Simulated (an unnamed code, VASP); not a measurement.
## CuC2: VASP beside the unnamed code

One calculation is typed for both programs; each brings its own data sets and cutoff. How far apart do they land? The cell is invented: As first built, before any earlier steps moved the atoms (in the runner's words): it takes the Si2Ni structure with all of its atoms replaced by other elements, volume scaled by an estimate. It may not be a known or stable phase. The cell is taken from a series of runs on this material, whose earlier steps may have relaxed, scaled, displaced or heated it; both programs get it as it stands.

Program: the unnamed code. Level of theory: plane waves, with VASP 6.6.1 beside it; zone-centre phonons at LDA. Results are calculated unless marked as measured.

## Step 1: The structure

It takes space group Fm-3m (No. 225, cubic). Conventional cell: a = 4.695 Å, b = 4.695 Å, c = 4.695 Å, α = 90.00°, β = 90.00°, γ = 90.00°. Nearest to Cu lie 8 C at 2.03 Å. Nearest to C lie 4 Cu at 2.03 Å. As first built, before any earlier steps moved the atoms (in the runner's words): sites of the Si2Ni structure (space group 225) filled with other elements, volume scaled by an estimate. Farther neighbours are not listed.

## Step 2: unnamed code: zone-centre phonons, LDA

The unnamed code runs on its default PAW (the set named soft_2) files.

Second derivatives magnify differences that forces hide, and they need a tight electronic threshold.

input.yaml

```yaml
crystal:
  lattice:
    - [0.0, 2.3476160804, 2.3476160804]
    - [2.3476160804, 0.0, 2.3476160804]
    - [2.3476160804, 2.3476160804, 0.0]
  atoms:
    - { symbol: Cu, position: [0.0, 0.0, 0.0] }
    - { symbol: C, position: [0.25, 0.25, 0.25] }
    - { symbol: C, position: [0.75, 0.75, 0.75] }
hamiltonian:
  xc: lda
  pseudopotentials: { kind: paw }
kpoints:
  mp_grid: { grid: [8, 8, 8] }
scf:
  occupations: { method: fermi_dirac, width: 0.05 }
phonons:
  method: dfpt
  qpoints: [[0, 0, 0]]
```

Command:

```
$ dft run input.yaml --threads 4 --pin off --max-ram 9216MiB --backend cpu --events-out ev --progress --plain --runs-dir out
```

Numbers of over 12 decimals in the logs are rounded to 6 here.

Log:

```text
zone centre: on kpoints.mp_grid the ground state, and the responses unless they are solved on pairs of k-points, stand on 59 of the mesh's 512 k-points, reduced under 8 symmetry operations, with k and −k counted as one. Each operation leaves every solved displacement unchanged or reverses it
Engine: dft, aarch64-unknown-linux-gnu
Pseudopotentials: kind: paw
Pseudopotential: Cu, paw, valence charge 19, recommended cutoff 420 eV (normal), Cu.paw
Pseudopotential: C, paw, valence charge 4, recommended cutoff 420 eV (normal), C.paw
Functional definition: SPW92
  exchange = slater_x
  correlation = pw_c
Crystal: 3 atoms, lattice volume = 25.877 Å³
Basis set: ecut = 420 eV, 531 PW (Γ), exchange–correlation on 48×48×48 points (8 copies of the dense FFT grid, shifted against one another)
Bands: 18, of which v1, the nominal top of the filled ones, is band 14 counted from 1 (13 counted from 0)
Symmetry: 48 space group operations
k-points: 59 of 512 (irreducible under 8 space group operations, time reversal used)
Non-local potential: Cu, projectors of the file, l = 0: 3, l = 1: 2, l = 2: 3, l = 3: 1
Non-local potential: C, projectors of the file, l = 0: 2, l = 1: 2, l = 2: 1
PAW form: soft (Blöchl's): semilocal exchange-correlation on the pseudo side does not see the compensation charge
PAW frozen core: Cu, regenerated for the run's functional, and the local potential with it (the file was generated under x = pbe(κ = 0.804, μ = 0.219515), c = pbe(β = 0.066725))
PAW frozen core: C, regenerated for the run's functional, and the local potential with it (the file was generated under x = pbe(κ = 0.804, μ = 0.219515), c = pbe(β = 0.066725))
PAW one-centre angular grid: Cu, 590 points (default); XC on 64 Gauss nodes
PAW one-centre angular grid: C, 110 points (default); XC on 64 Gauss nodes
Initial density: superposition of atomic densities (neutral atoms: chi_scale 0, normalization atom), corrected by the library's trained network
Initial wavefunctions: pseudopotential atomic-orbital guess
Functional: x = slater, c = lda
SCF iter   1: F=—  HF=-7034.298855 eV  |F-HF|=—  |Δ(HF+E_count)|=         —  Δρ=1.13e-2  dr2=3.65e-2  ethr=1.77e-3  ⟨swp⟩=5.4  Hψ=4398  notcnv=0
preconditioner: auto → LDOS  [metal: Δε(μ)=0.008 eV  Ē_g=10.046 eV  σ=0.050 eV  W_gap=0.04  n_scr=14 (ndim 8)  ℏωp=31.8 eV  f_vac=0.015  D(μ)=3.05/eV (n_scr^D=50)  β→1.0]
SCF iter   2: F=—  HF=-7034.307894 eV  |F-HF|=—  |Δ(HF+E_count)|=   9.04e-3  Δρ=2.72e-2  dr2=1.21e-1  ethr=1.35e-4  ⟨swp⟩=2.1  Hψ=2602  notcnv=0
SCF iter   3: F=—  HF=-7034.292082 eV  |F-HF|=—  |Δ(HF+E_count)|=   1.58e-2  Δρ=1.41e-2  dr2=3.63e-2  ethr=1.35e-4  ⟨swp⟩=2.1  Hψ=1621  notcnv=0
SCF iter   4: F=—  HF=-7034.286297 eV  |F-HF|=—  |Δ(HF+E_count)|=   5.79e-3  Δρ=5.41e-4  dr2=1.87e-5  ethr=1.34e-4  ⟨swp⟩=2.6  Hψ=1660  notcnv=0
SCF iter   5: F=—  HF=-7034.286317 eV  |F-HF|=—  |Δ(HF+E_count)|=   2.01e-5  Δρ=9.61e-4  dr2=1.64e-4  ethr=6.94e-8  ⟨swp⟩=2.0  Hψ=1872  notcnv=0
SCF iter   6: F=—  HF=-7034.286296 eV  |F-HF|=—  |Δ(HF+E_count)|=   2.17e-5  Δρ=9.71e-5  dr2=1.43e-6  ethr=6.94e-8  ⟨swp⟩=2.0  Hψ=1634  notcnv=0
SCF iter   7: F=—  HF=-7034.286286 eV  |F-HF|=—  |Δ(HF+E_count)|=   9.88e-6  Δρ=1.58e-5  dr2=4.39e-8  ethr=5.31e-9  ⟨swp⟩=1.1  Hψ=1066  notcnv=0
SCF iter   8: F=—  HF=-7034.286286 eV  |F-HF|=—  |Δ(HF+E_count)|=   6.74e-9  Δρ=6.31e-7  dr2=1.25e-10  ethr=1.62e-10  ⟨swp⟩=2.5  Hψ=1467  notcnv=0
SCF iter   9: F=-7034.286286 eV  HF=-7034.286286 eV  |F-HF|=1.00e-11  |Δ(HF+E_count)|=  3.00e-11  Δρ=2.73e-7  dr2=8.49e-12  ethr=1.00e-12  ⟨swp⟩=5.9  Hψ=4586  notcnv=0
SCF 1 converged in 9 iterations: F = -7034.286286 eV  dr2 = 8.49e-12
  greatest PAW one-centre occupation: 1.000 electrons in one spin orbital (limit 2), on the Cu atom at site 0 (counted from 0), in its partial waves of l = 0
DFPT response loops at Γ: preconditioner auto → Kerker (q_TF=auto, 2.748 Å⁻¹) (partly filled bands, converged f_vac=0.015); β = 1.00, the filter's whole step (`scf.mixing.beta` (0.50) is not read by the response loops under this deck's `scf.mixing.preconditioner`; to damp them name `kerker` or `kerker_dos`, under which they read `scf.mixing.beta`, and type it under 1.00, their step now; both keys bind the ground state too); Broyden in place of MSR1
SCF converged after 9 iterations
Free energy (F): -7034.286286 eV
Harris-Foulkes:  -7034.286286 eV  (|F-HF|=1.00e-11)
Internal energy: -7034.263357 eV  (E = F + TS)
E sigma→0 (E₀):  -7034.274822 eV
Entropy (-TS):   -0.022928 eV (-7.643 meV/atom)
Fermi energy:    13.211769 eV
--- Per-component energies (eV) ---
  E_band       = -410.835252
  E_kinetic    = 461.916697
  E_local      = -4962.633985  (includes V_loc(G=0)·N_el)
  E_nonlocal   = 439.178586
  E_hartree    = 2161.519304
  E_xc         = -183.767033
  E_vxc        = -233.173761  (∫ρ·V_xc dr)
  E_paw        = -1760.729294  (= ΣΔE_a)
  E_vpaw       = -439.161553  (= ΣTr[D̂ρ^β])
  E_aug_tail   = 0.000403  (compensation charges beyond the density's cutoff)
  E_ewald      = -3190.323359
  E_core_change = 0.575325  (= ΣΔE_core)
  E_smearing   = -0.022928  (= −TS)
  E_closure    = -0.000000  (closes the sum)
  Σ components = -7034.286286   (vs F -7034.286286, Δ=0.00e0)
--- Band table (eV; the first three rows and the last of 59) ---
  k-point 0: bands = [... 10 lower, 9.0404, 14.3298, 14.3298, 14.3298, 15.4984, 15.4984, 15.4984, 22.4118]
  k-point 1: bands = [... 10 lower, 9.6791, 13.2331, 13.9605, 13.9605, 15.3877, 15.3877, 15.6333, 22.6466]
  k-point 2: bands = [... 10 lower, 10.0737, 12.2173, 13.0867, 13.0867, 15.1568, 15.1568, 15.3008, 23.3611]
  k-point 58: bands = [... 10 lower, 8.3847, 9.0813, 10.0607, 14.4225, 14.4225, 17.5516, 18.4724, 23.5901]
--- Phonons (Γ-DFPT): 2 representative perturbations + reference, on 59 of 512 k-points (Σ response iterations 6) ---
  k mesh reduced under 8 symmetry operations, with k and −k counted as one. Each operation leaves every solved displacement unchanged or reverses it
  ASR residual: 3.873e-5 → 0.000e0 eV/Å²; symmetrization residual: 2.553e-7 eV/Å²
  ASR residual per site (eV/Å²): 3.87e-5 3.37e-5 3.37e-5
  Γ frequencies (cm⁻¹): -294.53 -294.53 -294.53 0.00 0.00 0.00 391.88 391.88 391.88
  non-analytic LO–TO correction: not included (Born effective charges unavailable; polar crystals: no LO–TO splitting at Γ)
--- Phonons (arbitrary-q DFPT): 1 explicit q-point ---
  q = [0, 0, 0] (of the zone-centre solve; hermiticity 5.19e-8, symmetrization 9.27e-14): -294.53 -294.53 -294.53 -0.00 -0.00 0.00 391.88 391.88 391.88
  sum rule: each row above includes the acoustic sum rule's correction from the zone centre's row sums; it moved no ω² by more than (0.87 cm⁻¹)²
```

Run time: 2.6 s. Hardware: 4 threads of Arm Neoverse V2, shared host; peak memory 0.39 GiB.

(Continued in part 2 of 2.)

[Lines on the potential files, build, host, timing and source positions are cut from VASP's logs without a mark.]

[Logs are printed without paths, hosts, clocks, repeated set-up lines and the standing remarks that a program may print on its own settings, such as how far it seeks lower states.]

[Hosts, paths, dates, database ids (printed as entryN), source tags and the programs' standing remarks are cut or masked in the printed files.]
